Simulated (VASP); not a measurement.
Calculation: PBE GGA, VASP's PBE PAW potentials (set 64) (plane waves; VASP).

VASP input:

**KPOINTS**
```
Regular mesh
0
G
 14 14 7
0 0 0
```

File POSCAR:
```
Zn
1
    1.3300000000    -2.3036280000     0.0000000000
    1.3300000000     2.3036280000     0.0000000000
    0.0000000000     0.0000000000     4.9500000000
Zn
2
Direct
  0.3362520000   0.6687190000   0.2408630000
  0.6637480000   0.3312810000   0.7591370000
```

INCAR:
```
SYSTEM  =  Zn
PREC  =  Accurate; ENCUT  =  300; LREAL  =  .FALSE.
LASPH  =  .TRUE.
EDIFF  =  1E-6; NELM  =  100; ALGO  =  Normal
LMAXMIX  =  4
ISMEAR  =  -1; SIGMA  =  0.05
GGA  =  PE
ISIF  =  2
LWAVE  =  .FALSE.; LCHARG  =  .FALSE.
```

POTCAR, in this order: Zn (PBE.64 set). Program: vasp_std.

Output of the run:

**OSZICAR**
```
       N       E                     dE             d eps       ncg     rms          rms(c)
DAV:   1     0.725593562996E+02    0.72559E+02   -0.93572E+03 22616   0.163E+03
DAV:   2    -0.682177756173E+00   -0.73242E+02   -0.72401E+02 22624   0.244E+02
DAV:   3    -0.240241463418E+01   -0.17202E+01   -0.17180E+01 28024   0.463E+01
DAV:   4    -0.240579463399E+01   -0.33800E-02   -0.33799E-02 24880   0.205E+00
DAV:   5    -0.240579960777E+01   -0.49738E-05   -0.49742E-05 27456   0.652E-02    0.408E+00
DAV:   6    -0.221507702965E+01    0.19072E+00   -0.89875E-01 22328   0.202E+01    0.304E+00
DAV:   7    -0.220539832657E+01    0.96787E-02   -0.25039E-02 27448   0.275E+00    0.155E+00
DAV:   8    -0.220077340975E+01    0.46249E-02   -0.15297E-03 27976   0.670E-01    0.453E-02
DAV:   9    -0.220076960259E+01    0.38072E-05   -0.24807E-04 29256   0.201E-01    0.299E-02
DAV:  10    -0.220077270194E+01   -0.30993E-05   -0.22301E-05 23720   0.671E-02    0.425E-03
DAV:  11    -0.220077238361E+01    0.31833E-06   -0.13166E-06 16160   0.205E-02
   1 F= -.22007724E+01 E0= -.21984607E+01  d E =-.462346E-02
```

OUTCAR:
```
------------------------ aborting loop because EDIFF is reached ----------------------------------------
  FORCE on cell =-STRESS in cart. coord.  units (eV):
  Direction    XX          YY          ZZ          XY          YZ          ZX
  --------------------------------------------------------------------------------------
  Total        0.1475076      0.1470439     -0.1049523     -0.0011303      0.0013441     -0.0045830
  in kB        7.7915825      7.7670930     -5.5437454     -0.0597052      0.0709994     -0.2420810
  external PRESSURE =       3.3383100 kB  Pullay stress =       0.0000000 kB
  volume of cell :       30.33
      direct lattice vectors                 reciprocal lattice vectors
     1.330000000 -2.303628000  0.000000000     0.375939850 -0.217048933  0.000000000
     1.330000000  2.303628000  0.000000000     0.375939850  0.217048933  0.000000000
     0.000000000  0.000000000  4.950000000     0.000000000  0.000000000  0.202020202
 POSITION                                       TOTAL-FORCE (eV/Angst)
 -----------------------------------------------------------------------------------
      1.33661      0.76588      1.19227        -0.005980      0.001783      0.213517
      1.32339     -0.76588      3.75773         0.005980     -0.001783     -0.213517
 -----------------------------------------------------------------------------------
    total drift:                                0.000000      0.000000      0.000000
  FREE ENERGIE OF THE ION-ELECTRON SYSTEM (eV)
  ---------------------------------------------------
  free  energy   TOTEN  =        -2.2007723836 eV

  energy  without entropy=       -2.1961489203  energy(sigma->0) =       -2.19846065
```
(Selected blocks of OUTCAR.)

### OUTCAR
```
 val. band max:        3.0988321279   @ k =  -0.2143   0.4286   0.0000

 cond. band min:       3.1768815304   @ k =   0.1429   0.2857   0.0000


 Fermi energy:         3.1001372842

 k-point     1 :       0.0000    0.0000    0.0000
  band No.  band energies     occupation
      1      -7.3116      2.00000
      2      -5.4867      2.00000
      3      -4.7731      2.00000
      4      -4.5456      2.00000
      5      -4.5439      2.00000
      6      -4.4953      2.00000
      7      -4.4935      2.00000
      8      -4.1666      2.00000
      9      -4.1590      2.00000
     10      -3.9546      2.00000
     11      -3.9475      2.00000
     12      -0.5119      2.00000
     13       0.0682      2.00000
     14      16.7386      0.00000
     15      20.3665      0.00000
     16      20.6218      0.00000

 k-point     2 :       0.0714   -0.0000    0.0000
  band No.  band energies     occupation
      1      -7.1600      2.00000
      2      -5.4207      2.00000
      3      -4.7581      2.00000
      4      -4.5584      2.00000
      5      -4.5118      2.00000
      6      -4.5098      2.00000
      7      -4.4599      2.00000
      8      -4.1923      2.00000
      9      -4.1799      2.00000
     10      -4.0373      2.00000
     11      -3.9461      2.00000
     12      -0.2711      2.00000
     13       0.1483      2.00000
     14      16.9004      0.00000
     15      18.1456      0.00000
     16      19.3406      0.00000

 k-point     3 :      -0.0000    0.0714    0.0000
  band No.  band energies     occupation
      1      -7.1600      2.00000
      2      -5.4206      2.00000
      3      -4.7583      2.00000
      4      -4.5602      2.00000
      5      -4.5098      2.00000
      6      -4.5085      2.00000
      7      -4.4613      2.00000
      8      -4.1980      2.00000
      9      -4.1740      2.00000
     10      -4.0327      2.00000
     11      -3.9513      2.00000
     12      -0.2706      2.00000
     13       0.1483      2.00000
...
```

At this cut-off the stress carries a Pulay error, which pulls relaxed volumes low.

The structure is a typed Zn crystal (P6_3/mmc). The cell was not relaxed at this level, atoms are displaced from their ideal sites.
